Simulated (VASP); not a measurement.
# 1T-HfS2 monolayer under biaxial strain, part 6 of 7

Aim: strain 1T-HfS2 monolayer in both directions of its plane and follow energy, thickness and gap.

VASP 6.6.1, plane waves and PAW; the level of theory is named at each step.

So far. Step 15 (Strained, atoms relaxed, biaxial strain 0.01): The run ended after 4 ionic steps, 0.003 eV below its first step, once the forces on the free atoms met EDIFFG = -0.015.

## Step 17: Strained, atoms relaxed, biaxial strain 0.02

This step: PBE with D3(BJ); plane waves and PAW (Hf, S) (VASP 6.6.1).

Contents of INCAR:

```
SYSTEM = HfS2
PREC = Normal
ENCUT = 350
EDIFF = 1E-06
NELM = 120
ISMEAR = 0
SIGMA = 0.03
LREAL = .FALSE.
ALGO = Fast
GGA = PE
IVDW = 12
NBANDS = 14
LASPH = .TRUE.
LORBIT = 11
LWAVE = .FALSE.
LCHARG = .FALSE.
KPAR = 4
IBRION = 2
NSW = 30
ISIF = 2
EDIFFG = -0.015
POTIM = 0.4
MAXMIX = 40
IDIPOL = 3
LDIPOL = .TRUE.
DIPOL = 0.5 0.5 0.5
```

Contents of POSCAR:

```
HfS2
1.0
    3.6740202084      0.0000000000      0.0000000000
   -1.8370101043      3.1817948346      0.0000000000
    0.0000000000      0.0000000000     22.0000000000
Hf S
1 2
Direct
    0.0000000000      0.0000000000      0.5000000000
    0.3333333333      0.6666666667      0.4338716141
    0.6666666667      0.3333333333      0.5661283859
```

Contents of KPOINTS:

```
Automatic mesh
0
Gamma
12 12 1
0 0 0
```

PAW data sets: Hf and S (PBE family, release 64).

Command:

```
$ mpirun -np 4 vasp_std
```

The log of the run:

```text
[... set-up lines as in an earlier step ...]
 entering main loop
       N       E                     dE             d eps       ncg     rms          rms(c)
DAV:   1     0.946728094492E+02    0.94673E+02   -0.41015E+03   532   0.591E+02
DAV:   2    -0.107995271623E+02   -0.10547E+03   -0.97967E+02   936   0.131E+02
DAV:   3    -0.245904161426E+02   -0.13791E+02   -0.13648E+02   736   0.580E+01
DAV:   4    -0.249445954278E+02   -0.35418E+00   -0.35280E+00   734   0.114E+01
[...]
RMM:  20    -0.229386865070E+02   -0.24328E-05   -0.31659E-07   382   0.276E-03    0.686E-04
RMM:  21    -0.229386880106E+02   -0.15037E-05   -0.82463E-08   297   0.157E-03    0.511E-04
RMM:  22    -0.229386881638E+02   -0.15312E-06   -0.12671E-08   237   0.118E-03
   1 F= -.23601655E+02 E0= -.23601655E+02  d E =-.236017E+02
[...]
N       E                     dE             d eps       ncg     rms          rms(c)
DAV:   1    -0.229437318534E+02   -0.50438E-02   -0.46949E-01   754   0.363E+00    0.526E-01
[...]
RMM:  11    -0.229456820642E+02   -0.51134E-05   -0.25333E-07   372   0.357E-03    0.165E-03
RMM:  12    -0.229456829049E+02   -0.84068E-06   -0.65858E-08   340   0.180E-03
   2 F= -.23610765E+02 E0= -.23610765E+02  d E =-.911055E-02
 trial-energy change:   -0.009111  1 .order   -0.009080   -0.011672   -0.006487
 step:   2.1611(harm=  2.2512)  dis= 0.03243  next Energy=   -23.614580 (dE=-0.129E-01)
[...]
N       E                     dE             d eps       ncg     rms          rms(c)
DAV:   1    -0.229448822642E+02    0.79980E-03   -0.63400E-01   556   0.422E+00    0.615E-01
RMM:   2    -0.229467239694E+02   -0.18417E-02   -0.23816E-02   532   0.106E+00    0.250E-01
RMM:   3    -0.229471573979E+02   -0.43343E-03   -0.48656E-03   547   0.462E-01    0.795E-02
RMM:   4    -0.229472575763E+02   -0.10018E-03   -0.10592E-03   575   0.215E-01    0.675E-02
RMM:   5    -0.229472633660E+02   -0.57896E-05   -0.12124E-04   544   0.763E-02    0.398E-02
RMM:   6    -0.229472667115E+02   -0.33455E-05   -0.33824E-05   570   0.381E-02    0.338E-02
RMM:   7    -0.229472672612E+02   -0.54970E-06   -0.70151E-06   494   0.156E-02
   3 F= -.23614787E+02 E0= -.23614787E+02  d E =-.131328E-01
[...]
reached required accuracy - stopping structural energy minimisation
```

Elapsed: 13 s, on 4 MPI ranks of AMD EPYC 9R45, shared host; peak memory 0.79 GiB.

From OUTCAR (step 17):

```text
 Edisp (eV)   -0.66508

 Edisp (eV)   -0.66752

  Total      -1.37344    -1.37344    -0.06277     0.00000     0.00000    -0.00000
  in kB      -8.55628    -8.55628    -0.39107     0.00000     0.00000    -0.00000
  external pressure =       -5.83 kB  Pullay stress =        0.00 kB

 POSITION                                       TOTAL-FORCE (eV/Angst)
 -----------------------------------------------------------------------------------
      0.00000      0.00000     11.00000         0.000000      0.000000      0.000000
     -0.00000      2.12120      9.57761        -0.000000      0.000000      0.014295
      1.83701      1.06060     12.42239        -0.000000      0.000000     -0.014295
 -----------------------------------------------------------------------------------
    total drift:                                0.000000     -0.000000     -0.000000

  FREE ENERGIE OF THE ION-ELECTRON SYSTEM (eV)
  ---------------------------------------------------
  free  energy   TOTEN  =       -23.6147873430 eV

  energy  without entropy=      -23.6147873430  energy(sigma->0) =      -23.61478734

[... 2 parts as in an earlier step ...]

[... 2 further parts left out ...]
[key lines of the parts left out:]
E-fermi :  -3.7515
```

The run ended after 3 ionic steps, 0.013 eV below its first step, once the forces on the free atoms met EDIFFG = -0.015.

## Step 18: Strained, levels with spin-orbit coupling, biaxial strain 0.02

This step: PBE with D3(BJ), spin-orbit coupling; plane waves and PAW (Hf, S) (VASP 6.6.1).

Contents of INCAR:

```
SYSTEM = HfS2
PREC = Normal
ENCUT = 350
EDIFF = 1E-06
NELM = 120
ISMEAR = 0
SIGMA = 0.03
LREAL = .FALSE.
ALGO = Fast
GGA = PE
IVDW = 12
LNONCOLLINEAR = .TRUE.
MAGMOM = 0 0 0 0 0 0 0 0 0
NBANDS = 28
GGA_COMPAT = .FALSE.
LASPH = .TRUE.
LSORBIT = .TRUE.
LMAXMIX = 4
LWAVE = .FALSE.
LCHARG = .FALSE.
KPAR = 4
IDIPOL = 3
LDIPOL = .TRUE.
DIPOL = 0.5 0.5 0.5
LVHAR = .TRUE.
LVACPOTAV = .TRUE.
```

Contents of POSCAR:

```
HfS2
1.0
    3.6740202084      0.0000000000      0.0000000000
   -1.8370101043      3.1817948346      0.0000000000
    0.0000000000      0.0000000000     22.0000000000
Hf S
1 2
Direct
    0.0000000000      0.0000000000      0.5000000000
    0.3333333333      0.6666666667      0.4353458843
    0.6666666667      0.3333333333      0.5646541157
```

KPOINTS is that of step 17.

Contents of KPOINTS_OPT:

```
Line mode
14
Line-mode
Reciprocal
  0.00000000   0.00000000   0.00000000 GAMMA
  0.50000000   0.00000000   0.00000000 M

  0.50000000   0.00000000   0.00000000 M
  0.33333333   0.33333333   0.00000000 K

  0.33333333   0.33333333   0.00000000 K
  0.00000000   0.00000000   0.00000000 GAMMA
```

Command:

```
$ mpirun -np 4 vasp_ncl
```

The log of the run:

```text
[... set-up lines as in an earlier step ...]
 entering main loop
       N       E                     dE             d eps       ncg     rms          rms(c)
DAV:   1     0.998321824352E+02    0.99832E+02   -0.39657E+03  1080   0.588E+02
DAV:   2    -0.731691440251E+01   -0.10715E+03   -0.10070E+03  1636   0.142E+02
DAV:   3    -0.244572513551E+02   -0.17140E+02   -0.16973E+02  1432   0.652E+01
DAV:   4    -0.249775542696E+02   -0.52030E+00   -0.51826E+00  1488   0.142E+01
[...]
RMM:  21    -0.230265127930E+02   -0.26098E-04   -0.10527E-06  1105   0.495E-03    0.233E-03
RMM:  22    -0.230265147271E+02   -0.19340E-05   -0.21193E-07   948   0.250E-03    0.209E-03
RMM:  23    -0.230265154666E+02   -0.73949E-06   -0.50710E-08   781   0.133E-03
 [... a notice as in an earlier step ...]

   1 F= -.23694036E+02 E0= -.23694036E+02  d E =-.367230E-20  mag=     0.0000    -0.0000     0.0000
 Start KPOINTS_OPT (optional k-point list driver)
k-point batch [1-19\42]
       N       E                     dE             ncg
DAV:   1    -0.385081327069E+03   -0.51260E+04     1064
DAV:   2    -0.225575470341E+04   -0.18707E+04     1616
DAV:   3    -0.255981690802E+04   -0.30406E+03     1452
DAV:   4    -0.256848233623E+04   -0.86654E+01     1448
DAV:   5    -0.256874850462E+04   -0.26617E+00     1632
DAV:   6    -0.256875409977E+04   -0.55952E-02     1524
DAV:   7    -0.256875431297E+04   -0.21319E-03     1688
DAV:   8    -0.256875431950E+04   -0.65326E-05     1248
DAV:   9    -0.256875431998E+04   -0.48391E-06     1196
[...]
k-point batch [39-42\42]
       N       E                     dE             ncg
DAV:   1     0.525440815984E+04   -0.16128E+03      240
DAV:   2     0.490095611317E+04   -0.35345E+03      344
DAV:   3     0.483511764905E+04   -0.65838E+02      292
DAV:   4     0.483296502099E+04   -0.21526E+01      356
DAV:   5     0.483290123801E+04   -0.63783E-01      336
DAV:   6     0.483290041939E+04   -0.81862E-03      356
DAV:   7     0.483290039197E+04   -0.27424E-04      344
DAV:   8     0.483290039154E+04   -0.43071E-06      284
```

The job ended after 49 s (4 MPI ranks; peak memory 1.7 GiB).

Parts of OUTCAR (step 18):

```text
 Edisp (eV)   -0.66752

  Total      -1.43060    -1.43060    -0.09692     0.00000    -0.00000    -0.00000
  in kB      -8.91234    -8.91234    -0.60382     0.00000    -0.00000    -0.00000
  external pressure =       -6.14 kB  Pullay stress =        0.00 kB

 POSITION                                       TOTAL-FORCE (eV/Angst)
 -----------------------------------------------------------------------------------
      0.00000      0.00000     11.00000        -0.000000      0.000000      0.000000
     -0.00000      2.12120      9.57761         0.000000      0.000000      0.022920
      1.83701      1.06060     12.42239        -0.000000      0.000000     -0.022920
 -----------------------------------------------------------------------------------
    total drift:                                0.000000     -0.000000     -0.000000

  FREE ENERGIE OF THE ION-ELECTRON SYSTEM (eV)
  ---------------------------------------------------
  free  energy   TOTEN  =       -23.6940355484 eV

  energy  without entropy=      -23.6940355484  energy(sigma->0) =      -23.69403555

[... 2 parts as in an earlier step ...]

[... 1 further part left out ...]
[key lines of the parts left out:]
E-fermi :  -3.6846
```

## Step 19: Strained, atoms relaxed, biaxial strain 0.03

This step: PBE with D3(BJ); plane waves and PAW (Hf, S) (VASP 6.6.1).

Contents of INCAR:

```
SYSTEM = HfS2
PREC = Normal
ENCUT = 350
EDIFF = 1E-06
NELM = 120
ISMEAR = 0
SIGMA = 0.03
LREAL = .FALSE.
ALGO = Fast
GGA = PE
IVDW = 12
NBANDS = 14
LASPH = .TRUE.
LORBIT = 11
LWAVE = .FALSE.
LCHARG = .FALSE.
KPAR = 4
IBRION = 2
NSW = 30
ISIF = 2
EDIFFG = -0.015
POTIM = 0.4
MAXMIX = 40
IDIPOL = 3
LDIPOL = .TRUE.
DIPOL = 0.5 0.5 0.5
```

Contents of POSCAR:

```
HfS2
1.0
    3.7100400144      0.0000000000      0.0000000000
   -1.8550200072      3.2129889016      0.0000000000
    0.0000000000      0.0000000000     22.0000000000
Hf S
1 2
Direct
    0.0000000000      0.0000000000      0.5000000000
    0.3333333333      0.6666666667      0.4338716141
    0.6666666667      0.3333333333      0.5661283859
```

KPOINTS is that of step 18.

Command:

```
$ mpirun -np 4 vasp_std
```

The log of the run:

```text
[... set-up lines as in an earlier step ...]
 entering main loop
       N       E                     dE             d eps       ncg     rms          rms(c)
DAV:   1     0.924427931870E+02    0.92443E+02   -0.40589E+03   532   0.587E+02
DAV:   2    -0.112734313831E+02   -0.10372E+03   -0.97504E+02   944   0.133E+02
DAV:   3    -0.246560604794E+02   -0.13383E+02   -0.13261E+02   748   0.574E+01
DAV:   4    -0.249911880134E+02   -0.33513E+00   -0.33418E+00   700   0.113E+01
[...]
RMM:  20    -0.229049914916E+02   -0.23382E-05   -0.28541E-07   379   0.257E-03    0.827E-04
RMM:  21    -0.229049934099E+02   -0.19183E-05   -0.11420E-07   311   0.177E-03    0.683E-04
RMM:  22    -0.229049935630E+02   -0.15313E-06   -0.13994E-08   239   0.117E-03
   1 F= -.23553656E+02 E0= -.23553656E+02  d E =-.235537E+02
[...]
N       E                     dE             d eps       ncg     rms          rms(c)
DAV:   1    -0.229170422787E+02   -0.12049E-01   -0.99144E-01   742   0.526E+00    0.752E-01
[...]
2 F= -.23573095E+02 E0= -.23573095E+02  d E =-.194393E-01
 trial-energy change:   -0.019439  1 .order   -0.019388   -0.024588   -0.014187
 step:   2.2774(harm=  2.3640)  dis= 0.04961  next Energy=   -23.582264 (dE=-0.286E-01)
[...]
N       E                     dE             d eps       ncg     rms          rms(c)
DAV:   1    -0.229210257534E+02    0.39481E-03   -0.16213E+00   532   0.673E+00    0.974E-01
RMM:   2    -0.229259200814E+02   -0.48943E-02   -0.59538E-02   532   0.168E+00    0.452E-01
RMM:   3    -0.229268972027E+02   -0.97712E-03   -0.12838E-02   546   0.738E-01    0.107E-01
RMM:   4    -0.229271745930E+02   -0.27739E-03   -0.29888E-03   583   0.353E-01    0.117E-01
RMM:   5    -0.229271529423E+02    0.21651E-04   -0.29500E-04   546   0.114E-01    0.806E-02
RMM:   6    -0.229271496650E+02    0.32772E-05   -0.97372E-05   549   0.613E-02    0.399E-02
RMM:   7    -0.229271540988E+02   -0.44337E-05   -0.34618E-05   607   0.362E-02    0.142E-02
RMM:   8    -0.229271515511E+02    0.25476E-05   -0.47787E-06   441   0.136E-02    0.171E-02
RMM:   9    -0.229271522328E+02   -0.68168E-06   -0.20284E-06   401   0.776E-03
   3 F= -.23582627E+02 E0= -.23582627E+02  d E =-.289709E-01
[...]
reached required accuracy - stopping structural energy minimisation
```

Run time: 14 s. Hardware: 4 MPI ranks; peak memory 0.78 GiB; 54 s of CPU time.

Parts of OUTCAR (step 19):

```text
 Edisp (eV)   -0.65167

 Edisp (eV)   -0.65547

  Total      -2.00934    -2.00934    -0.07058     0.00000     0.00000     0.00000
  in kB     -12.27590   -12.27590    -0.43118     0.00000     0.00000     0.00000
  external pressure =       -8.33 kB  Pullay stress =        0.00 kB

 POSITION                                       TOTAL-FORCE (eV/Angst)
 -----------------------------------------------------------------------------------
      0.00000      0.00000     11.00000         0.000000      0.000000     -0.000000
     -0.00000      2.14199      9.59478         0.000000     -0.000000      0.012277
      1.85502      1.07100     12.40522         0.000000      0.000000     -0.012277
 -----------------------------------------------------------------------------------
    total drift:                               -0.000000     -0.000000      0.000000

  FREE ENERGIE OF THE ION-ELECTRON SYSTEM (eV)
  ---------------------------------------------------
  free  energy   TOTEN  =       -23.5826265599 eV

  energy  without entropy=      -23.5826265599  energy(sigma->0) =      -23.58262656

[... 2 parts as in an earlier step ...]

[... 2 further parts left out ...]
[key lines of the parts left out:]
E-fermi :  -3.8760
```

The run ended after 3 ionic steps, 0.029 eV below its first step, once the forces on the free atoms met EDIFFG = -0.015.

## Step 20: Strained, levels with spin-orbit coupling, biaxial strain 0.03

This step: PBE with D3(BJ), spin-orbit coupling; plane waves and PAW (Hf, S) (VASP 6.6.1).

Contents of INCAR:

```
SYSTEM = HfS2
PREC = Normal
ENCUT = 350
EDIFF = 1E-06
NELM = 120
ISMEAR = 0
SIGMA = 0.03
LREAL = .FALSE.
ALGO = Fast
GGA = PE
IVDW = 12
LNONCOLLINEAR = .TRUE.
MAGMOM = 0 0 0 0 0 0 0 0 0
NBANDS = 28
GGA_COMPAT = .FALSE.
LASPH = .TRUE.
LSORBIT = .TRUE.
LMAXMIX = 4
LWAVE = .FALSE.
LCHARG = .FALSE.
KPAR = 4
IDIPOL = 3
LDIPOL = .TRUE.
DIPOL = 0.5 0.5 0.5
LVHAR = .TRUE.
LVACPOTAV = .TRUE.
```

Contents of POSCAR:

```
HfS2
1.0
    3.7100400144      0.0000000000      0.0000000000
   -1.8550200072      3.2129889016      0.0000000000
    0.0000000000      0.0000000000     22.0000000000
Hf S
1 2
Direct
    0.0000000000      0.0000000000      0.5000000000
    0.3333333333      0.6666666667      0.4361265351
    0.6666666667      0.3333333333      0.5638734649
```

KPOINTS is that of step 19.

KPOINTS_OPT is that of step 18.

Command:

```
$ mpirun -np 4 vasp_ncl
```

The log of the run:

```text
[... set-up lines as in an earlier step ...]
 entering main loop
       N       E                     dE             d eps       ncg     rms          rms(c)
DAV:   1     0.999947011607E+02    0.99995E+02   -0.39411E+03  1080   0.585E+02
DAV:   2    -0.733432173419E+01   -0.10733E+03   -0.10074E+03  1672   0.143E+02
DAV:   3    -0.244930604898E+02   -0.17159E+02   -0.17006E+02  1440   0.651E+01
DAV:   4    -0.250193366253E+02   -0.52628E+00   -0.52380E+00  1456   0.142E+01
[...]
RMM:  22    -0.230056284852E+02   -0.13978E-05   -0.11842E-07   888   0.190E-03    0.111E-03
RMM:  23    -0.230056297326E+02   -0.12475E-05   -0.61485E-08   766   0.127E-03    0.666E-04
RMM:  24    -0.230056298699E+02   -0.13728E-06   -0.24057E-08   625   0.103E-03
 [... a notice as in an earlier step ...]

   1 F= -.23661104E+02 E0= -.23661104E+02  d E =-.550593E-15  mag=    -0.0000    -0.0000    -0.0000
 Start KPOINTS_OPT (optional k-point list driver)
k-point batch [1-19\42]
       N       E                     dE             ncg
DAV:   1    -0.390160899259E+03   -0.50909E+04     1072
DAV:   2    -0.226359165338E+04   -0.18734E+04     1656
DAV:   3    -0.257078223430E+04   -0.30719E+03     1484
DAV:   4    -0.257952454036E+04   -0.87423E+01     1416
DAV:   5    -0.257981854669E+04   -0.29401E+00     1580
DAV:   6    -0.257982534836E+04   -0.68017E-02     1528
DAV:   7    -0.257982567084E+04   -0.32248E-03     1688
DAV:   8    -0.257982567512E+04   -0.42784E-05     1292
DAV:   9    -0.257982567543E+04   -0.30440E-06     1188
[...]
k-point batch [39-42\42]
       N       E                     dE             ncg
DAV:   1     0.521081018666E+04   -0.15048E+03      224
DAV:   2     0.485212873855E+04   -0.35868E+03      356
DAV:   3     0.478212616683E+04   -0.70003E+02      300
DAV:   4     0.477997143320E+04   -0.21547E+01      288
DAV:   5     0.477986877989E+04   -0.10265E+00      368
DAV:   6     0.477986759862E+04   -0.11813E-02      332
DAV:   7     0.477986755731E+04   -0.41306E-04      368
DAV:   8     0.477986755667E+04   -0.63546E-06      292
```

Elapsed: 50 s, on 4 MPI ranks; peak memory 1.8 GiB.

OUTCAR, selected parts (step 20):

```text
 Edisp (eV)   -0.65547

  Total      -2.06817    -2.06817    -0.09649     0.00000    -0.00000     0.00000
  in kB     -12.63530   -12.63530    -0.58950     0.00000    -0.00000     0.00000
  external pressure =       -8.62 kB  Pullay stress =        0.00 kB

 POSITION                                       TOTAL-FORCE (eV/Angst)
 -----------------------------------------------------------------------------------
      0.00000      0.00000     11.00000         0.000000      0.000000      0.000000
     -0.00000      2.14199      9.59478        -0.000000     -0.000000      0.024086
      1.85502      1.07100     12.40522        -0.000000      0.000000     -0.024086
 -----------------------------------------------------------------------------------
    total drift:                                0.000000     -0.000000     -0.000000

  FREE ENERGIE OF THE ION-ELECTRON SYSTEM (eV)
  ---------------------------------------------------
  free  energy   TOTEN  =       -23.6611041969 eV

  energy  without entropy=      -23.6611041969  energy(sigma->0) =      -23.66110420

[... 2 parts as in an earlier step ...]

[... 1 further part left out ...]
[key lines of the parts left out:]
E-fermi :  -3.8181
```

## Step 21: Strained, atoms relaxed, biaxial strain 0.04

This step: PBE with D3(BJ); plane waves and PAW (Hf, S) (VASP 6.6.1).

Contents of INCAR:

```
SYSTEM = HfS2
PREC = Normal
ENCUT = 350
EDIFF = 1E-06
NELM = 120
ISMEAR = 0
SIGMA = 0.03
LREAL = .FALSE.
ALGO = Fast
GGA = PE
IVDW = 12
NBANDS = 14
LASPH = .TRUE.
LORBIT = 11
LWAVE = .FALSE.
LCHARG = .FALSE.
KPAR = 4
IBRION = 2
NSW = 30
ISIF = 2
EDIFFG = -0.015
POTIM = 0.4
MAXMIX = 40
IDIPOL = 3
LDIPOL = .TRUE.
DIPOL = 0.5 0.5 0.5
```

Contents of POSCAR:

```
HfS2
1.0
    3.7460598204      0.0000000000      0.0000000000
   -1.8730299102      3.2441829686      0.0000000000
    0.0000000000      0.0000000000     22.0000000000
Hf S
1 2
Direct
    0.0000000000      0.0000000000      0.5000000000
    0.3333333333      0.6666666667      0.4338716141
    0.6666666667      0.3333333333      0.5661283859
```

KPOINTS is that of step 20.

Command:

```
$ mpirun -np 4 vasp_std
```

The log of the run:

```text
[... set-up lines as in an earlier step ...]
 entering main loop
       N       E                     dE             d eps       ncg     rms          rms(c)
DAV:   1     0.909206996947E+02    0.90921E+02   -0.39589E+03   532   0.578E+02
DAV:   2    -0.108635759068E+02   -0.10178E+03   -0.94062E+02   944   0.130E+02
DAV:   3    -0.246584333135E+02   -0.13795E+02   -0.13671E+02   742   0.583E+01
DAV:   4    -0.250230085125E+02   -0.36458E+00   -0.36317E+00   736   0.115E+01
[...]
RMM:  18    -0.228535769137E+02   -0.21573E-04   -0.37910E-06   448   0.951E-03    0.550E-03
RMM:  19    -0.228535993654E+02   -0.22452E-04   -0.10969E-06   390   0.543E-03    0.474E-03
RMM:  20    -0.228535993787E+02   -0.13286E-07   -0.22200E-07   372   0.238E-03
   1 F= -.23488339E+02 E0= -.23488339E+02  d E =-.234883E+02
[...]
2 F= -.23520993E+02 E0= -.23520993E+02  d E =-.326534E-01
[...]
3 F= -.23538717E+02 E0= -.23538717E+02  d E =-.503774E-01
[...]
4 F= -.23538755E+02 E0= -.23538755E+02  d E =-.504160E-01
[...]
reached required accuracy - stopping structural energy minimisation
```

It took 14 s on 4 MPI ranks; peak memory 0.78 GiB.

(Part 6 of 7 ends here.)

[Lines on the potential files, build, host, timing and source positions are cut from VASP's logs without a mark.]

[Logs are printed without paths, hosts, clocks, repeated set-up lines and the standing remarks that a program may print on its own settings, such as how far it seeks lower states.]

[Hosts, paths, dates, database ids (printed as entryN), source tags and the programs' standing remarks are cut or masked in the printed files.]

[Runs that stopped without an error message from VASP are left out.]

[In band tables of VASP the shares of atoms and orbitals are scaled to a sum of 1 inside the atoms' spheres.]
